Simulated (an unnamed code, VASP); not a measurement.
# Si32HO64 (start site: H_i (bond centre, by O)): VASP beside the unnamed code

One calculation is typed for both programs; each brings its own data sets. How far apart do they land? The cell is taken from a series of runs on this material, whose earlier steps may have relaxed, scaled, displaced or heated it; both programs get it as it stands.

Method: plane waves, with VASP 6.6.1 beside it; r2SCAN, in the unnamed code.

**1. The starting structure**

The cell holds 97 atoms: 32 Si, 64 O and 1 H. Its edges and angles: a = 9.926 Å, b = 9.926 Å, c = 11.836 Å, α = 53.4°, β = 53.4°, γ = 73.2°. It derives from SiO2 (SiO2 (P4_2/mnm)). Nearest the centre at fractional (0.639, 0.736, 0.312): O85 at 0.89 Å, Si26 at 0.98 Å, H97 at 1.48 Å, O87 at 1.85 Å, O84 at 1.99 Å, O82 at 2.01 Å, O86 at 2.07 Å, Si29 at 2.15 Å. The cell carries charge +1.

**2. VASP: single point, r2SCAN**

With cell and atoms fixed, the geometry can't cause a difference; cores, projectors, grids and the points listed under the comparison can.

Lines of VASP's logs that name or quote its potential files are left out.

INCAR

```
SYSTEM = Si32HO64
PREC = Accurate
ENCUT = 580
EDIFF = 1E-06
NELM = 120
ISMEAR = -1
SIGMA = 0.01
LREAL = Auto
ALGO = Normal
METAGGA = R2SCAN
LASPH = .TRUE.
NELECT = 512
NBANDS = 328
LORBIT = 11
LWAVE = .FALSE.
LCHARG = .FALSE.
ISIF = 2
ISYM = 0
GGA_COMPAT = .FALSE.
EFERMI = MIDGAP
LMIXTAU = .TRUE.
KPAR = 4
```

POSCAR

```
Si32HO64
1.0
    0.0000000000      8.3695907132      5.3368094992
    8.3695907132      0.0000000000      5.3368094992
    8.3695907132      8.3695907132      0.0000000000
Si O H
32 64 1
Direct
    0.0020821931      0.0012738461      0.9976598898
    0.2495597751      0.2541155945      0.2473331738
[... 8 atom lines left out ...]
    0.1280809565      0.6238737056      0.1229865645
    0.3611166205      0.8897057478      0.3705033319
[... 2 atom lines left out ...]
    0.1258980247      0.6247449472      0.6237797076
[... 1 atom line left out ...]
    0.5004743423      0.9997848676      0.9977849709
[... 1 atom line left out ...]
    0.6260669121      0.1249327954      0.1235968164
    0.8770984528      0.3737273676      0.3737658074
    0.5004430686      0.0011741340      0.4988856293
[... 4 atom lines left out ...]
    0.7624936512      0.7484957584      0.2428035272
    0.6261035291      0.6247079703      0.1238561046
    0.8764838957      0.8751993682      0.3734548956
    0.5023264327      0.4883540062      0.5029558250
[... 1 atom line left out ...]
    0.6309185243      0.6198942768      0.6267472517
    0.8758376541      0.8756024464      0.8736942931
    0.0010876893      0.9997338697      0.1518134987
[... 9 atom lines left out ...]
    0.0006002633      0.0001673718      0.8458209235
[... 2 atom lines left out ...]
    0.2811464272      0.4711590446      0.6237233533
[... 1 atom line left out ...]
    0.4725259243      0.2734536240      0.6255040754
    0.0015909407      0.5000103970      0.1515005534
    0.2517586786      0.7514988298      0.4006484168
    0.0009334208      0.5004334324      0.3453540061
[... 4 atom lines left out ...]
    0.4728582099      0.7779567468      0.1238499328
[... 3 atom lines left out ...]
    0.2497852510      0.7536550285      0.5930410691
[... 3 atom lines left out ...]
    0.4742348877      0.7765859224      0.6180836039
    0.4993081446      0.9990950833      0.1530711383
    0.7508293009      0.2492486488      0.4022684955
    0.4971571202      0.0010348063      0.3456605614
    0.7505153762      0.2494626324      0.0960446392
[... 1 atom line left out ...]
    0.7787921413      0.4720075166      0.1243140199
    0.7218360247      0.0274082235      0.3733211860
[... 2 atom lines left out ...]
    0.7510874525      0.2488251216      0.9025140521
[... 1 atom line left out ...]
    0.7503789123      0.2498708830      0.5959128774
[... 1 atom line left out ...]
    0.7802220819      0.4705949069      0.6247120534
    0.7223483387      0.0272117409      0.8747310882
[... 2 atom lines left out ...]
    0.7533507338      0.7472252402      0.4016091435
    0.5008271333      0.5023723565      0.3466739522
    0.7484455609      0.7499469594      0.0990912392
    0.5278464571      0.7230701565      0.3851069978
    0.7796618583      0.9696766327      0.1252059314
    0.7226652768      0.5281601564      0.3731428766
    0.9773847902      0.7782911124      0.1206670205
    0.5036005334      0.4974875246      0.6513339131
    0.7512565952      0.7497267089      0.9029154544
[... 1 atom line left out ...]
    0.7510959865      0.7496817018      0.5957937587
[... 4 atom lines left out ...]
    0.5152377766      0.7357802490      0.4677649424
```

KPOINTS

```
Points of the shifted mesh
8
Reciprocal
 0.2500000000  0.2500000000  0.2500000000 1
 0.2500000000  0.2500000000  0.7500000000 1
 0.2500000000  0.7500000000  0.2500000000 1
 0.2500000000  0.7500000000  0.7500000000 1
 0.7500000000  0.2500000000  0.2500000000 1
 0.7500000000  0.2500000000  0.7500000000 1
 0.7500000000  0.7500000000  0.2500000000 1
 0.7500000000  0.7500000000  0.7500000000 1
```

Potentials, in the order of the species: Si, O and H (PBE family, release 64).

Launch:

```
$ mpirun -np 8 vasp_std
```

Numbers of over 12 decimals in the logs are rounded to 6 here.

The log of the run:

```text
[banner, memory and clock lines left out]
running    8 mpi-ranks, on    1 nodes
[...]
|                                                                             |
|           W    W    AA    RRRRR   N    N  II  N    N   GGGG   !!!           |
|           W    W   A  A   R    R  NN   N  II  NN   N  G    G  !!!           |
|           W    W  A    A  R    R  N N  N  II  N N  N  G       !!!           |
|           W WW W  AAAAAA  RRRRR   N  N N  II  N  N N  G  GGG   !            |
|           WW  WW  A    A  R   R   N   NN  II  N   NN  G    G                |
|           W    W  A    A  R    R  N    N  II  N    N   GGGG   !!!           |
|                                                                             |
|     For optimal performance we recommend to set                             |
|       NCORE = 2 up to number-of-cores-per-socket                            |
|     NCORE specifies how many cores store one orbital (NPAR=cpu/NCORE).      |
|     This setting can greatly improve the performance of VASP for DFT.       |
[...]
DAV:   5    -0.117689342381E+04   -0.35853E-01   -0.35798E-01  6128   0.114E+00BRMIX: very serious problems
 the old and the new charge density differ
 old charge density:   513.00000 new  512.00000
BRMIX: very serious problems
 the old and the new charge density differ
 old charge density:   513.00000 new  512.00000
BRMIX: very serious problems
 the old and the new charge density differ
 old charge density:   513.00000 new  512.00000
BRMIX: very serious problems
 the old and the new charge density differ
 old charge density:   513.00000 new  512.00000
    0.715E+01
DAV:   6    -0.102354894884E+04    0.15334E+03   -0.18485E+02  6000   0.223E+01    0.384E+01
DAV:   7    -0.949122759729E+03    0.74426E+02   -0.26909E+01  5880   0.127E+01    0.137E+01
DAV:   8    -0.994536826319E+03   -0.45414E+02   -0.22941E+01  5832   0.948E+00    0.778E+00
DAV:   9    -0.946813293482E+03    0.47724E+02   -0.14693E+01  5600   0.749E+00    0.235E+00
[...]
DAV:  19    -0.952696848968E+03    0.10050E-04   -0.10697E-05  5752   0.103E-02    0.390E-03
DAV:  20    -0.952696855829E+03   -0.68610E-05   -0.23251E-06  3712   0.516E-03    0.259E-03
DAV:  21    -0.952696856025E+03   -0.19617E-06   -0.85328E-07  3256   0.218E-03
   1 F= -.95269686E+03 E0= -.95269686E+03  d E =0.000000E+00
```

Parts of OUTCAR (step 2):

```text
  FREE ENERGIE OF THE ION-ELECTRON SYSTEM (eV)
  ---------------------------------------------------
  free  energy   TOTEN  =      -952.6968560249 eV

  energy  without entropy=     -952.6968560249  energy(sigma->0) =     -952.69685602

[... 2 further parts left out ...]
[key lines of the parts left out:]
E-fermi :  11.1649
```

The cell is charged against a uniform background.

The run ends at a pressure of -1.57 GPa, with forces up to 0.15 eV/Å.

**3. The unnamed code: single point, r2SCAN**

The unnamed code runs on its PAW soft_1 files.

The same cell, functional, mesh and smearing now go to the unnamed code.

input.yaml

```yaml
crystal:
  checkpoint: "../qp1.relax.run"
  host: checkpoint
total_charge: 1
basis:
  ecutwfc: 500
  xc_grid: 2
hamiltonian:
  xc: r2scan
  pseudopotentials: { kind: paw, paw: { folder: soft_1 } }
kpoints:
  mp_grid: { grid: [2, 2, 2], shift: [0.5, 0.5, 0.5] }
scf:
  occupations: { method: fermi_dirac, width: 0.01 }
  max_iter: 60
output:
  forces: true
  eigenvalues: true
  charged_corrections:
    epsilon: [3.41, 3.41, 3.58]
    static_epsilon: [11.6, 11.6, 9.01]
    defect_position: [0.63901, 0.73599, 0.3125]
  eigenstates: { localisation: true }
  populations: true
  band_densities: [{ bands: [v1, v1] }, { bands: [c1, c1] }]
  write_density: true
  write_potential: true
  volumetric_format: npy
checkpoint:
  read: "../qp1.relax.run"
  write: "../qp1.point.run"
  compress: false
  write_wavefunctions: false
  write_every: 100000
```

Launch:

```
$ dft run input.yaml --threads 8 --pin off --max-ram 22609MiB --backend cpu --events-out ev --progress --plain --runs-dir out
```

The log of the run:

```text
crystal.checkpoint: the structure is that of <dir>, a `relax` run, at its step 16: its result, under r2scan at a charge of 1 e; 97 atoms read, 0 with a starting moment; crystal.structure_sha256 for this input is
Engine: dft, aarch64-unknown-linux-gnu
Pseudopotentials: kind: paw
Pseudopotential: Si, paw, valence charge 4, recommended cutoff 500 eV (meta_gga), soft_1/Si.paw
Pseudopotential: O, paw, valence charge 6, recommended cutoff 500 eV (meta_gga), soft_1/O.paw
Pseudopotential: H, paw, valence charge 1, recommended cutoff 500 eV (meta_gga), soft_1/H.paw
Functional definition: r2SCAN
  parameter k0 = 0.174
  parameter k1 = 0.065
  parameter a1 = 4.9479
  exchange = r2scan_x(k0 = k0, k1 = k1, a1 = a1)
  correlation = r2scan_c
Crystal: 97 atoms, lattice volume = 747.688 Å³
Basis set: ecut = 500 eV, 18959 PW (Γ), exchange–correlation on 150×150×180 points (8 copies of the dense FFT grid, shifted against one another)
Bands: 353, of which v1, the nominal top of the filled ones, is band 256 counted from 1 (255 counted from 0)
Symmetry: 1 space group operations
Space group: P1 (ITA 1), of the structure as read, at distance tolerance 9.1e-5 Å
k-points: 4 of 8 (time reversal used)
Non-local potential: Si, projectors of the file, l = 0: 2, l = 1: 2, l = 2: 1
Non-local potential: O, projectors of the file, l = 0: 2, l = 1: 2, l = 2: 1
Non-local potential: H, projectors of the file, l = 0: 2, l = 1: 1
PAW form: soft (Blöchl's): semilocal exchange-correlation on the pseudo side does not see the compensation charge
PAW frozen core: Si, regenerated for the run's functional (the file was generated under x = pbe(κ = 0.804, μ = 0.219515), c = pbe(β = 0.066725))
PAW frozen core: O, regenerated for the run's functional (the file was generated under x = pbe(κ = 0.804, μ = 0.219515), c = pbe(β = 0.066725))
PAW one-centre angular grid: Si, 302 points (default); XC on 160 Gauss nodes
PAW one-centre angular grid: O, 302 points (default); XC on 160 Gauss nodes
PAW one-centre angular grid: H, 302 points (default); XC on 160 Gauss nodes
Initial density: read from a saved state, or passed on in memory by an earlier SCF of this step, an earlier step, the calling program or the single point that the run made first
Initial wavefunctions: pseudopotential atomic-orbital guess — the wavefunctions supplied were not used: k-point sampling differs
Functional: x = r2scan, c = r2scan; τ floored in thin density (d = 2e-4 eV/Å³)
iter 1 solved again at ethr=2.28e-7 eV; its pass at ethr=3.10e-3 eV (dr2=1.17e-3 eV) is discarded
SCF iter   1: F=—  HF=-56976.234010 eV  |F-HF|=—  |Δ(HF+E_count)|=         —  Δρ=4.49e-4  dr2=9.20e-4  dr2_τ=7.78e-5  ethr=2.28e-7  ⟨swp⟩=13.5  Hψ=13061  notcnv=0  defer=26
preconditioner: auto → Resta (q_TF=auto, 2.561 Å⁻¹)  ε∞=3.3  [insulator: Δε(μ)=6.941 eV  Ē_g=20.133 eV  σ=0.010 eV  W_gap=1.00  n_scr=200 (ndim 8)  ℏωp=30.7 eV  f_vac=0.000  D(μ)=0.00/eV (n_scr^D=0)  ε∞_Penn≈3.3]
SCF iter   2: F=—  HF=-56976.233796 eV  |F-HF|=—  |Δ(HF+E_count)|=   2.14e-4  Δρ=1.71e-4  dr2=8.79e-5  dr2_τ=1.61e-5  ethr=1.80e-7  ⟨swp⟩=2.0  Hψ=2325  notcnv=0  defer=18
SCF iter   3: F=—  HF=-56976.234495 eV  |F-HF|=—  |Δ(HF+E_count)|=   6.99e-4  Δρ=6.95e-5  dr2=1.37e-5  dr2_τ=1.21e-6  ethr=1.72e-8  ⟨swp⟩=2.2  Hψ=1974  notcnv=0  defer=18
SCF iter   4: F=—  HF=-56976.234501 eV  |F-HF|=—  |Δ(HF+E_count)|=   6.39e-6  Δρ=6.95e-6  dr2=2.01e-7  dr2_τ=1.92e-8  ethr=2.67e-9  ⟨swp⟩=2.8  Hψ=2301  notcnv=0  defer=18
SCF iter   5: F=-56976.234501 eV  HF=-56976.234501 eV  |F-HF|=2.73e-8  |Δ(HF+E_count)|=   1.32e-7  Δρ=2.94e-6  dr2=4.09e-8  dr2_τ=5.75e-9  ethr=1.95e-11  ⟨swp⟩=22.0  Hψ=12698  notcnv=0
SCF 1 converged in 5 iterations: F = -56976.234501 eV  dr2 = 4.09e-8
  greatest PAW one-centre occupation: 0.875 electrons in one spin orbital (limit 2), on the O atom at site 80 (counted from 0), in its partial waves of l = 0
SCF converged after 5 iterations
Free energy (F): -56976.234501 eV
Harris-Foulkes:  -56976.234501 eV  (|F-HF|=2.73e-8)
Internal energy: -56976.234501 eV  (E = F + TS)
E sigma→0 (E₀):  -56976.234501 eV
Fermi energy:    13.460388 eV
--- Per-component energies (eV) ---
  E_band       = 657.727827
  E_kinetic    = 12696.201759
  E_local      = -19363.044512  (includes V_loc(G=0)·N_el)
  E_nonlocal   = 3923.733228
  E_hartree    = 7141.014496
  E_xc         = -6352.719952
  E_vxc        = -8356.888785  (∫ρ·V_xc dr)
  E_paw        = -27198.181744  (= ΣΔE_a)
  E_vpaw       = -3021.478689  (= ΣTr[D̂ρ^β])
  E_aug_tail   = 0.019995  (compensation charges beyond the density's cutoff)
  E_vtau       = 497.152235  (kinetic-family band-sum trace: ∫τ·v_τ [+ j·A + Jᵃ·Aᵃ] dr)
  E_ewald      = -27818.767681
  E_core_change = -4.490091  (= ΣΔE_core)
  E_smearing   = -0.000000  (= −TS)
  E_closure    = -0.000000  (closes the sum)
  E_deformation_potential = 19.246565  (in the stress; not in F)
  Σ components = -56976.234501   (vs F -56976.234501, Δ=0.00e0)
[...]
k-point 3: bands = [... 252 lower, 9.2705, 9.4260, 9.5349, 9.7911, 17.3458, 17.9902, 18.3013, 18.3739, ... 93 higher]
--- Löwdin populations: 97 sites ---
  site symbol       q [e]
     0     Si      2.3319
     1     Si      2.3294
     2     Si      2.3359
     3     Si      2.3352
     4      O      6.7305
     5      O      6.7320
     6      O      6.7312
     7      O      6.7312
     8      O      6.7286
     9      O      6.7259
    10      O      6.7219
    11      O      6.7324
    12     Si      2.3294
    13     Si      2.3319
    14     Si      2.3359
    15     Si      2.3360
    16      O      6.7320
    17      O      6.7305
    18      O      6.7306
    19      O      6.7306
    20      O      6.7277
    21      O      6.7315
    22      O      6.7308
    23      O      6.7249
[...]
89      O      6.7291
    90      O      6.7282
    91      O      6.7283
    92      O      6.7309
    93      O      6.7260
    94      O      6.7288
    95      O      6.7324
    96      H      0.5950
  spilling = 0.011831 (of n_electrons = 512.000000)
--- Band densities, each state counted as filled ---
  window                                       electrons  max residual (eV)  cut levels
  bands: [v1, v1]                               2.000000             2.2e-9           0
  bands: [c1, c1]                               2.000000             4.1e-4           0
```

Elapsed: 80 s, on 8 threads of Arm Neoverse V2, shared host; peak memory 6.1 GiB.

**4. Comparison**

Known differences besides the potentials themselves: VASP keeps PBE cores, the unnamed code makes them for the functional; the cutoff is 500 eV in the unnamed code and 580 eV in VASP (PREC = Accurate, projectors in real space). Total energies have different zeros and are not compared.

The two programs side by side:

| quantity | unnamed code | VASP | difference |
| --- | --- | --- | --- |
| gap on the k mesh (eV) | 6.943 | 6.930 | +0.014 |

Forces on 8 of the 97 atoms, those with the largest forces and the largest differences (eV/Å; atoms numbered as in POSCAR):

| atom | unnamed code x, y, z | VASP x, y, z |
| --- | --- | --- |
| Si26 | -0.001, -0.001, 0.000 | -0.005, -0.026, -0.033 |
| O46 | 0.027, -0.026, 0.000 | 0.051, -0.048, 0.001 |
| O47 | -0.025, 0.025, 0.000 | -0.049, 0.046, -0.001 |
| O48 | -0.026, 0.026, -0.001 | -0.051, 0.053, -0.014 |
| O85 | 0.014, -0.031, -0.005 | -0.054, -0.064, -0.007 |
| O86 | 0.026, -0.025, 0.002 | 0.050, -0.047, 0.001 |
| O88 | -0.026, 0.025, 0.001 | -0.051, 0.050, 0.015 |
| H97 | 0.007, 0.006, -0.002 | 0.128, 0.083, -0.002 |

The forces differ by 16 meV/Å r.m.s., which is 53.1 % of the r.m.s. force of 0.030 eV/Å (both taken over all components). A gap on the mesh is an upper bound, since the band edges may lie between its points. The cell carries a charge of +1 e against a uniform background, so its pressure also hangs on how the neutralising background is counted, and in a defect's cell a gap may be the spacing between its levels.

**5. Summary of results**

```
r.m.s. force difference (single point, r2SCAN) : 16 meV/Å
```

What this shows: The r.m.s. force difference is 16 meV/Å (single point, r2SCAN), beyond the 12 meV/Å picked in this series as the mark of a large difference. What causes the difference of the single point, r2SCAN pair stays open here. Such differences can come from data sets, numerical settings and the points named under the comparisons, not from the functional's error against experiment.

[Lines on the potential files, build, host, timing and source positions are cut from VASP's logs without a mark.]

[Logs are printed without paths, hosts, clocks, repeated set-up lines and the standing remarks that a program may print on its own settings, such as how far it seeks lower states.]

[Hosts, paths, dates, database ids (printed as entryN), source tags and the programs' standing remarks are cut or masked in the printed files.]

[VASP runs that did not converge can be left out without a line of their own.]
